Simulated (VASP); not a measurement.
Output of a VASP run:

OSZICAR:
```
       N       E                     dE             d eps       ncg     rms          rms(c)
DAV:   1     0.341883247016E+03    0.34188E+03   -0.10067E+04  8999   0.129E+03
DAV:   2     0.501728089901E+01   -0.33687E+03   -0.33224E+03 12044   0.658E+02
DAV:   3    -0.135113935299E+02   -0.18529E+02   -0.18083E+02 14618   0.167E+02
DAV:   4    -0.138243150995E+02   -0.31292E+00   -0.30599E+00 13574   0.204E+01
DAV:   5    -0.138288024822E+02   -0.44874E-02   -0.44841E-02 14934   0.241E+00    0.777E+00
DAV:   6    -0.126506726236E+02    0.11781E+01   -0.27271E+00 11127   0.217E+01    0.234E+00
DAV:   7    -0.124974631394E+02    0.15321E+00   -0.67345E-01 11540   0.982E+00    0.845E-01
DAV:   8    -0.124874334487E+02    0.10030E-01   -0.24468E-02 12380   0.232E+00    0.221E-01
DAV:   9    -0.124862954465E+02    0.11380E-02   -0.61849E-03 11818   0.978E-01    0.205E-02
DAV:  10    -0.124863083689E+02   -0.12922E-04   -0.10554E-04 14832   0.157E-01    0.857E-03
DAV:  11    -0.124863033604E+02    0.50085E-05   -0.34701E-06  9392   0.285E-02    0.190E-03
DAV:  12    -0.124863053077E+02   -0.19473E-05   -0.42791E-07  6764   0.145E-02    0.109E-03
DAV:  13    -0.124863051593E+02    0.14848E-06   -0.12896E-07  6148   0.735E-03
   1 F= -.12486305E+02 E0= -.12486355E+02  d E =0.148173E-03
```

File OUTCAR:
```
------------------------ aborting loop because EDIFF is reached ----------------------------------------
  FORCE on cell =-STRESS in cart. coord.  units (eV):
  Direction    XX          YY          ZZ          XY          YZ          ZX
  --------------------------------------------------------------------------------------
  Total        0.8004925      0.4410907      0.1307313     -0.0577268      0.0000000      0.0000000
  in kB       26.7482233     14.7389177      4.3683496     -1.9289228      0.0000000      0.0000000
  external PRESSURE =      15.2851635 kB  Pullay stress =       0.0000000 kB
  volume of cell :       47.95
      direct lattice vectors                 reciprocal lattice vectors
     1.623702000 -2.853479000  0.000000000     0.307938279 -0.175224699  0.000000000
     1.623702000  2.853479000  0.000000000     0.307938279  0.175224699  0.000000000
     0.000000000  0.000000000  5.174423000     0.000000000  0.000000000  0.193258263
 POSITION                                       TOTAL-FORCE (eV/Angst)
 -----------------------------------------------------------------------------------
      1.62370      0.95116      1.29361         0.052653     -0.023599     -0.000000
      1.66053     -0.95116      3.88082        -0.052653      0.023599      0.000000
 -----------------------------------------------------------------------------------
    total drift:                                0.000005      0.000000      0.000000
  FREE ENERGIE OF THE ION-ELECTRON SYSTEM (eV)
  ---------------------------------------------------
  free  energy   TOTEN  =       -12.4863051593 eV

  energy  without entropy=      -12.4864533324  energy(sigma->0) =      -12.48635455
```
(Selected blocks of OUTCAR.)

**POSCAR**
```
Sc
1
    1.6237020000    -2.8534790000     0.0000000000
    1.6237020000     2.8534790000     0.0000000000
    0.0000000000     0.0000000000     5.1744230000
Sc
2
Direct
  0.3333330000   0.6666670000   0.2500000000
  0.6780090000   0.3446750000   0.7500000000
```

Q: Write an INCAR and KPOINTS that could have produced this output.

A: This is not unique; one that fits is the input of the run itself, PBE GGA, plane waves, VASP's PBE PAW potentials (set 64).

**INCAR**
```
SYSTEM = Sc
PREC = Accurate
ENCUT = 400
EDIFF = 1E-6
NELM = 100
ALGO = Normal
LREAL = .FALSE.
LASPH = .TRUE.
ISMEAR = 1
SIGMA = 0.1
GGA = PE
LMAXMIX = 4
LWAVE = .FALSE.
LCHARG = .FALSE.
ISIF = 2
```

File KPOINTS:
```
Automatic mesh
0
Gamma
12 12 7
0 0 0
```

POTCAR, in this order: Sc_sv (PBE.64 set). Program: vasp_std.

The compound is Sc in the hcp structure. The cell was not relaxed at this level, atoms are displaced from their ideal sites.
